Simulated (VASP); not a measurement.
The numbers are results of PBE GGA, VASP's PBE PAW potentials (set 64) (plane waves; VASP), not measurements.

VASP input:

**KPOINTS**
```
Automatic mesh
0
Gamma
 12 12 9
```

POSCAR:
```
CoPt
1
    2.6900000000     0.0000000000     0.0000000000
    0.0000000000     2.6900000000     0.0000000000
    0.0000000000     0.0000000000     3.7000000000
Co Pt
1 1
Direct
  0.0000000000   0.0000000000   0.0000000000
  0.5000000000   0.5000000000   0.5000000000
```

### INCAR
```
! general
SYSTEM  = CoPt
PREC    = Accurate
ENCUT   = 400
LREAL   = .FALSE.
LASPH   = .TRUE.

! electronic loop
EDIFF   = 1E-6
NELM    = 100
ALGO    = Damped
LMAXMIX = 6

! smearing
ISMEAR  = 1
SIGMA   = 0.1

! functional
GGA     = PE

! spin
ISPIN   = 2
MAGMOM  = 2.0 0.0

! ions
ISIF    = 2

! output
LWAVE   = .FALSE.
LCHARG  = .FALSE.
LORBIT  = 10
```

POTCAR, in this order: Co Pt (PBE.64 set). Program: vasp_std.

Output of the run:

### OUTCAR
```
 ion  position               nearest neighbor table
   1  0.000  0.000  0.000-   2 2.65   2 2.65   2 2.65   2 2.65   2 2.65   2 2.65   2 2.65   2 2.65
  LATTYP: Found a simple tetragonal cell.
 ALAT       =     2.6900000000
 C/A-ratio  =     1.3754646840
 Subroutine PRICEL returns:
 Original cell was already a primitive cell.
 Subroutine GETGRP returns: Found 16 space group operations
The static configuration has the point symmetry D_4h.
The dynamic configuration has the point symmetry D_4h.
The overall configuration has the point symmetry D_4h.
 Subroutine INISYM returns: Found 16 space group operations
 Subroutine IBZKPT returns following result:
 Found    140 irreducible k-points:

 Following reciprocal coordinates:
            Coordinates               Weight
  0.000000  0.000000  0.000000      1.000000
  0.083333  0.000000  0.000000      4.000000
  0.166667  0.000000  0.000000      4.000000
  0.250000  0.000000  0.000000      4.000000
  0.333333  0.000000  0.000000      4.000000
  0.416667  0.000000  0.000000      4.000000
  0.500000  0.000000  0.000000      2.000000
  0.083333  0.083333  0.000000      4.000000
  0.166667  0.083333  0.000000      8.000000
  0.250000  0.083333  0.000000      8.000000
  0.333333  0.083333  0.000000      8.000000
  0.416667  0.083333  0.000000      8.000000
  0.500000  0.083333  0.000000      4.000000
  0.166667  0.166667  0.000000      4.000000
  0.250000  0.166667  0.000000      8.000000
  0.333333  0.166667  0.000000      8.000000
  0.416667  0.166667  0.000000      8.000000
  0.500000  0.166667  0.000000      4.000000
  0.250000  0.250000  0.000000      4.000000
  0.333333  0.250000  0.000000      8.000000
  0.416667  0.250000  0.000000      8.000000
  0.500000  0.250000  0.000000      4.000000
  0.333333  0.333333  0.000000      4.000000
  0.416667  0.333333  0.000000      8.000000
  0.500000  0.333333  0.000000      4.000000
  0.416667  0.416667  0.000000      4.000000
  0.500000  0.416667  0.000000      4.000000
  0.500000  0.500000  0.000000      1.000000
  0.000000  0.000000  0.111111      2.000000
  0.083333  0.000000  0.111111      8.000000
  0.166667  0.000000  0.111111      8.000000
  0.250000  0.000000  0.111111      8.000000
  0.333333  0.000000  0.111111      8.000000
  0.416667  0.000000  0.111111      8.000000
  0.500000  0.000000  0.111111      4.000000
  0.083333  0.083333  0.111111      8.000000
  0.166667  0.083333  0.111111     16.000000
  0.250000  0.083333  0.111111     16.000000
  0.333333  0.083333  0.111111     16.000000
  0.416667  0.083333  0.111111     16.000000
   k-points           NKPTS =    140   k-points in BZ     NKDIM =    140   number of bands    NBANDS=     14
   number of dos      NEDOS =    301   number of ions     NIONS =      2
   total plane-waves  NPLWV =   7776
   dimension x,y,z NGX =    18 NGY =   18 NGZ =   24
   dimension x,y,z NGXF=    36 NGYF=   36 NGZF=   48
   ions per type =               1   1
   PREC   = accura    normal or accurate (medium, high low for compatibility)
   ISTART =      0    job   : 0-new  1-cont  2-samecut
   ICHARG =      2    charge: 1-file 2-atom 10-const
   ISPIN  =      2    spin polarized calculation?
   LNONCOLLINEAR =      F non collinear calculations
   LSORBIT =      F    spin-orbit coupling
   INIWAV =      1    electr: 0-lowe 1-rand  2-diag
   ENCUT  =  400.0 eV  29.40 Ry    5.42 a.u.   4.39  4.39  6.03*2*pi/ulx,y,z
   NELM   =    100;   NELMIN=  2; NELMDL= -5     # of ELM steps
   EDIFF  = 0.1E-05   stopping-criterion for ELM
   LREAL  =      F    real-space projection
   NLSPLINE    = F    spline interpolate recip. space projectors
...
```

OSZICAR:
```
...
DMP:  12     0.329563453534E+01   -0.10112E+02   -0.48331E+02  1960   0.178E+03  -0.148E+03
DMP:  13    -0.338423986645E+01   -0.66799E+01   -0.38649E+02  1960   0.146E+03  -0.129E+03
DMP:  14    -0.707271173866E+01   -0.36885E+01   -0.18461E+02  1960   0.662E+02  -0.524E+02
DMP:  15    -0.742731220839E+01   -0.35460E+00   -0.28651E+02  1960   0.984E+02  -0.701E+02
DMP:  16    -0.732662007306E+01    0.10069E+00   -0.20541E+02  1960   0.695E+02  -0.476E+02
DMP:  17    -0.514916774543E+01    0.21775E+01   -0.45568E+02  1960   0.151E+03  -0.971E+02
DMP:  18    -0.438151655014E+01    0.76765E+00   -0.30486E+02  1960   0.103E+03  -0.710E+02
DMP:  19    -0.174515717945E+01    0.26364E+01   -0.63348E+02  1960   0.213E+03  -0.143E+03
DMP:  20    -0.227428700300E+01   -0.52913E+00   -0.35086E+02  1960   0.122E+03  -0.886E+02
DMP:  21    -0.153862008382E+01    0.73567E+00   -0.60369E+02  1960   0.209E+03  -0.153E+03
DMP:  22    -0.355434668983E+01   -0.20157E+01   -0.30620E+02  1960   0.108E+03  -0.822E+02
DMP:  23    -0.415803487809E+01   -0.60369E+00   -0.45747E+02  1960   0.161E+03  -0.123E+03
DMP:  24    -0.613199269943E+01   -0.19740E+01   -0.23243E+02  1960   0.823E+02  -0.632E+02
DMP:  25    -0.663542200099E+01   -0.50343E+00   -0.32563E+02  1960   0.115E+03  -0.870E+02
DMP:  26    -0.785378974561E+01   -0.12184E+01   -0.17777E+02  1960   0.625E+02  -0.472E+02
DMP:  27    -0.780431981610E+01    0.49470E-01   -0.25992E+02  1960   0.902E+02  -0.659E+02
DMP:  28    -0.839118481489E+01   -0.58686E+00   -0.17060E+02  1960   0.593E+02  -0.435E+02
DMP:  29    -0.787884440152E+01    0.51234E+00   -0.25783E+02  1960   0.883E+02  -0.625E+02
DMP:  30    -0.818233285063E+01   -0.30349E+00   -0.18026E+02  1960   0.623E+02  -0.450E+02
DMP:  31    -0.744410328281E+01    0.73823E+00   -0.28167E+02  1960   0.962E+02  -0.674E+02
DMP:  32    -0.777601462852E+01   -0.33191E+00   -0.18714E+02  1960   0.647E+02  -0.469E+02
DMP:  33    -0.707026210169E+01    0.70575E+00   -0.29969E+02  1960   0.103E+03  -0.726E+02
DMP:  34    -0.757260866193E+01   -0.50235E+00   -0.19047E+02  1960   0.661E+02  -0.484E+02
DMP:  35    -0.700435155592E+01    0.56826E+00   -0.30143E+02  1960   0.104E+03  -0.740E+02
DMP:  36    -0.762472678433E+01   -0.62038E+00   -0.18815E+02  1960   0.655E+02  -0.482E+02
DMP:  37    -0.714265215718E+01    0.48207E+00   -0.29393E+02  1960   0.101E+03  -0.726E+02
DMP:  38    -0.776242409788E+01   -0.61977E+00   -0.18460E+02  1960   0.642E+02  -0.473E+02
DMP:  39    -0.726054620722E+01    0.50188E+00   -0.28885E+02  1960   0.993E+02  -0.710E+02
DMP:  40    -0.781927860492E+01   -0.55873E+00   -0.18401E+02  1960   0.639E+02  -0.469E+02
DMP:  41    -0.725015365370E+01    0.56912E+00   -0.29062E+02  1960   0.998E+02  -0.710E+02
DMP:  42    -0.777017943007E+01   -0.52003E+00   -0.18593E+02  1960   0.645E+02  -0.472E+02
DMP:  43    -0.715590701574E+01    0.61427E+00   -0.29588E+02  1960   0.102E+03  -0.721E+02
DMP:  44    -0.768371545362E+01   -0.52781E+00   -0.18802E+02  1960   0.653E+02  -0.478E+02
DMP:  45    -0.706678231126E+01    0.61693E+00   -0.30011E+02  1960   0.103E+03  -0.733E+02
DMP:  46    -0.762511995389E+01   -0.55834E+00   -0.18895E+02  1960   0.656E+02  -0.481E+02
DMP:  47    -0.702312892356E+01    0.60199E+00   -0.30189E+02  1960   0.104E+03  -0.738E+02
DMP:  48    -0.760338678977E+01   -0.58026E+00   -0.18918E+02  1960   0.657E+02  -0.482E+02
DMP:  49    -0.701007393274E+01    0.59331E+00   -0.30235E+02  1960   0.104E+03  -0.740E+02
DMP:  50    -0.759414446893E+01   -0.58407E+00   -0.18946E+02  1960   0.658E+02  -0.483E+02
DMP:  51    -0.699190862520E+01    0.60224E+00   -0.30351E+02  1960   0.104E+03  -0.742E+02
DMP:  52    -0.757204449311E+01   -0.58014E+00   -0.19035E+02  1960   0.661E+02  -0.485E+02
DMP:  53    -0.695679880009E+01    0.61525E+00   -0.30573E+02  1960   0.105E+03  -0.747E+02
DMP:  54    -0.753936771950E+01   -0.58257E+00   -0.19123E+02  1960   0.664E+02  -0.487E+02
DMP:  55    -0.691978117984E+01    0.61959E+00   -0.30822E+02  1960   0.106E+03  -0.753E+02
DMP:  56    -0.750671588269E+01   -0.58693E+00   -0.19171E+02  1960   0.666E+02  -0.489E+02
DMP:  57    -0.688029391367E+01    0.62642E+00   -0.31099E+02  1960   0.107E+03  -0.760E+02
DMP:  58    -0.747542917417E+01   -0.59514E+00   -0.19240E+02  1960   0.668E+02  -0.491E+02
DMP:  59    -0.685482968675E+01    0.62060E+00   -0.31218E+02  1960   0.107E+03  -0.764E+02
DMP:  60    -0.746554541496E+01   -0.61072E+00   -0.19251E+02  1960   0.669E+02  -0.491E+02
DMP:  61    -0.685926333722E+01    0.60628E+00   -0.31139E+02  1960   0.107E+03  -0.763E+02
DMP:  62    -0.748225498831E+01   -0.62299E+00   -0.19184E+02  1960   0.667E+02  -0.490E+02
DMP:  63    -0.689230903052E+01    0.58995E+00   -0.30920E+02  1960   0.106E+03  -0.758E+02
DMP:  64    -0.751585194711E+01   -0.62354E+00   -0.19086E+02  1960   0.663E+02  -0.488E+02
DMP:  65    -0.692784246686E+01    0.58801E+00   -0.30715E+02  1960   0.106E+03  -0.753E+02
DMP:  66    -0.754124815519E+01   -0.61341E+00   -0.19013E+02  1960   0.661E+02  -0.486E+02
DMP:  67    -0.694478286561E+01    0.59647E+00   -0.30645E+02  1960   0.105E+03  -0.750E+02
DMP:  68    -0.754648348663E+01   -0.60170E+00   -0.19000E+02  1960   0.660E+02  -0.485E+02
DMP:  69    -0.693912385219E+01    0.60736E+00   -0.30696E+02  1960   0.105E+03  -0.751E+02
DMP:  70    -0.753635612537E+01   -0.59723E+00   -0.19042E+02  1960   0.662E+02  -0.486E+02
DMP:  71    -0.692373786399E+01    0.61262E+00   -0.30747E+02  1960   0.106E+03  -0.752E+02
DMP:  72    -0.752272825310E+01   -0.59899E+00   -0.19093E+02  1960   0.663E+02  -0.487E+02
DMP:  73    -0.691287642832E+01    0.60985E+00   -0.30783E+02  1960   0.106E+03  -0.753E+02
DMP:  74    -0.751195875512E+01   -0.59908E+00   -0.19144E+02  1960   0.665E+02  -0.488E+02
DMP:  75    -0.689394214694E+01    0.61802E+00   -0.30902E+02  1960   0.106E+03  -0.756E+02
DMP:  76    -0.749019656034E+01   -0.59625E+00   -0.19228E+02  1960   0.668E+02  -0.490E+02
DMP:  77    -0.686441409641E+01    0.62578E+00   -0.31078E+02  1960   0.107E+03  -0.760E+02
DMP:  78    -0.746058222357E+01   -0.59617E+00   -0.19310E+02  1960   0.671E+02  -0.492E+02
DMP:  79    -0.682706922916E+01    0.63351E+00   -0.31262E+02  1960   0.107E+03  -0.764E+02
DMP:  80    -0.743315741403E+01   -0.60609E+00   -0.19378E+02  1960   0.673E+02  -0.494E+02
DMP:  81    -0.681205434499E+01    0.62110E+00   -0.31288E+02  1960   0.107E+03  -0.766E+02
DMP:  82    -0.743663600060E+01   -0.62458E+00   -0.19339E+02  1960   0.672E+02  -0.494E+02
DMP:  83    -0.683728523172E+01    0.59935E+00   -0.31097E+02  1960   0.107E+03  -0.762E+02
DMP:  84    -0.747465524304E+01   -0.63737E+00   -0.19209E+02  1960   0.668E+02  -0.491E+02
DMP:  85    -0.689702039400E+01    0.57763E+00   -0.30741E+02  1960   0.106E+03  -0.755E+02
DMP:  86    -0.753070075983E+01   -0.63368E+00   -0.19025E+02  1960   0.662E+02  -0.487E+02
DMP:  87    -0.695413148716E+01    0.57657E+00   -0.30416E+02  1960   0.105E+03  -0.746E+02
DMP:  88    -0.756918542179E+01   -0.61505E+00   -0.18909E+02  1960   0.657E+02  -0.483E+02
DMP:  89    -0.697558035167E+01    0.59361E+00   -0.30319E+02  1960   0.104E+03  -0.742E+02
DMP:  90    -0.756253385041E+01   -0.58695E+00   -0.18974E+02  1960   0.659E+02  -0.484E+02
DMP:  91    -0.693547956978E+01    0.62705E+00   -0.30564E+02  1960   0.105E+03  -0.746E+02
DMP:  92    -0.750862218497E+01   -0.57314E+00   -0.19189E+02  1960   0.666E+02  -0.489E+02
DMP:  93    -0.686317441338E+01    0.64545E+00   -0.30942E+02  1960   0.106E+03  -0.755E+02
DMP:  94    -0.745431427843E+01   -0.59114E+00   -0.19361E+02  1960   0.673E+02  -0.493E+02
DMP:  95    -0.683015497365E+01    0.62416E+00   -0.31055E+02  1960   0.107E+03  -0.760E+02
DMP:  96    -0.745285700388E+01   -0.62270E+00   -0.19324E+02  1960   0.672E+02  -0.494E+02
DMP:  97    -0.686240538443E+01    0.59045E+00   -0.30837E+02  1960   0.106E+03  -0.756E+02
DMP:  98    -0.749838735976E+01   -0.63598E+00   -0.19132E+02  1960   0.665E+02  -0.489E+02
DMP:  99    -0.692059254839E+01    0.57779E+00   -0.30545E+02  1960   0.105E+03  -0.749E+02
DMP: 100    -0.754411650722E+01   -0.62352E+00   -0.18980E+02  1960   0.660E+02  -0.485E+02
   1 F= -.75441165E+01 E0= -.75440764E+01  d E =-.120457E-03  mag=     2.0449
```

### OUTCAR
```
------------------------ aborting loop EDIFF was not reached (unconverged)  ----------------------------
  FORCE on cell =-STRESS in cart. coord.  units (eV):
  Direction    XX          YY          ZZ          XY          YZ          ZX
  --------------------------------------------------------------------------------------
  Total       84.2933703     84.2933703     74.8877532      0.0000000      0.0000000      0.0000000
  in kB     5044.2629435   5044.2629435   4481.4143364      0.0000000      0.0000000      0.0000000
  external PRESSURE =    4856.6467411 kB  Pullay stress =       0.0000000 kB
  volume of cell :       26.77
      direct lattice vectors                 reciprocal lattice vectors
     2.690000000  0.000000000  0.000000000     0.371747212  0.000000000  0.000000000
     0.000000000  2.690000000  0.000000000     0.000000000  0.371747212  0.000000000
     0.000000000  0.000000000  3.700000000     0.000000000  0.000000000  0.270270270
 POSITION                                       TOTAL-FORCE (eV/Angst)
 -----------------------------------------------------------------------------------
      0.00000      0.00000      0.00000         0.000000      0.000000      0.000000
      1.34500      1.34500      1.85000         0.000000      0.000000      0.000000
 -----------------------------------------------------------------------------------
    total drift:                                0.000000     -0.000000     -0.000000
  FREE ENERGIE OF THE ION-ELECTRON SYSTEM (eV)
  ---------------------------------------------------
  free  energy   TOTEN  =        -7.5441165072 eV

  energy  without entropy=       -7.5439960505  energy(sigma->0) =       -7.54407635

 total charge

# of ion       s       p       d       tot
------------------------------------------
    1        0.435   0.481   7.620   8.536
    2        0.699   0.607   7.634   8.939
--------------------------------------------------
tot          1.134   1.087  15.254  17.475

 magnetization (x)

# of ion       s       p       d       tot
------------------------------------------
    1        0.004  -0.008   1.558   1.554
    2       -0.014  -0.042   0.568   0.513
--------------------------------------------------
tot         -0.010  -0.049   2.126   2.067
```
(Selected blocks of OUTCAR.)

File stdout:
```
...
DMP:  82    -0.743663600060E+01   -0.62458E+00   -0.19339E+02  1960   0.672E+02  -0.494E+02
DMP:  83    -0.683728523172E+01    0.59935E+00   -0.31097E+02  1960   0.107E+03  -0.762E+02
DMP:  84    -0.747465524304E+01   -0.63737E+00   -0.19209E+02  1960   0.668E+02  -0.491E+02
DMP:  85    -0.689702039400E+01    0.57763E+00   -0.30741E+02  1960   0.106E+03  -0.755E+02
DMP:  86    -0.753070075983E+01   -0.63368E+00   -0.19025E+02  1960   0.662E+02  -0.487E+02
DMP:  87    -0.695413148716E+01    0.57657E+00   -0.30416E+02  1960   0.105E+03  -0.746E+02
DMP:  88    -0.756918542179E+01   -0.61505E+00   -0.18909E+02  1960   0.657E+02  -0.483E+02
DMP:  89    -0.697558035167E+01    0.59361E+00   -0.30319E+02  1960   0.104E+03  -0.742E+02
DMP:  90    -0.756253385041E+01   -0.58695E+00   -0.18974E+02  1960   0.659E+02  -0.484E+02
DMP:  91    -0.693547956978E+01    0.62705E+00   -0.30564E+02  1960   0.105E+03  -0.746E+02
DMP:  92    -0.750862218497E+01   -0.57314E+00   -0.19189E+02  1960   0.666E+02  -0.489E+02
DMP:  93    -0.686317441338E+01    0.64545E+00   -0.30942E+02  1960   0.106E+03  -0.755E+02
DMP:  94    -0.745431427843E+01   -0.59114E+00   -0.19361E+02  1960   0.673E+02  -0.493E+02
DMP:  95    -0.683015497365E+01    0.62416E+00   -0.31055E+02  1960   0.107E+03  -0.760E+02
DMP:  96    -0.745285700388E+01   -0.62270E+00   -0.19324E+02  1960   0.672E+02  -0.494E+02
DMP:  97    -0.686240538443E+01    0.59045E+00   -0.30837E+02  1960   0.106E+03  -0.756E+02
DMP:  98    -0.749838735976E+01   -0.63598E+00   -0.19132E+02  1960   0.665E+02  -0.489E+02
DMP:  99    -0.692059254839E+01    0.57779E+00   -0.30545E+02  1960   0.105E+03  -0.749E+02
DMP: 100    -0.754411650722E+01   -0.62352E+00   -0.18980E+02  1960   0.660E+02  -0.485E+02
 final diagonalization occupied

 -----------------------------------------------------------------------------
|                                                                             |
|           W    W    AA    RRRRR   N    N  II  N    N   GGGG   !!!           |
|           W    W   A  A   R    R  NN   N  II  NN   N  G    G  !!!           |
|           W    W  A    A  R    R  N N  N  II  N N  N  G       !!!           |
|           W WW W  AAAAAA  RRRRR   N  N N  II  N  N N  G  GGG   !            |
|           WW  WW  A    A  R   R   N   NN  II  N   NN  G    G                |
|           W    W  A    A  R    R  N    N  II  N    N   GGGG   !!!           |
|                                                                             |
|     The electronic self-consistency was not achieved in the given           |
|     number of steps (NELM). The forces and other quantities evaluated       |
|     might not be reliable so examine the results carefully. If you find     |
|     spurious results, we suggest increasing NELM, if you were close to      |
|     convergence or switching to a different ALGO or adjusting the           |
|     density mixing parameters otherwise.                                    |
|                                                                             |
 -----------------------------------------------------------------------------

   1 F= -.75441165E+01 E0= -.75440764E+01  d E =-.120457E-03  mag=     2.0449
```

The run did not converge; its last values are not results.

The compound is CoPt in the L1_0 structure. The cell was not relaxed at this level. The run is one of a series of settings (ALGO = Damped against the base run), some of them coarse on purpose.
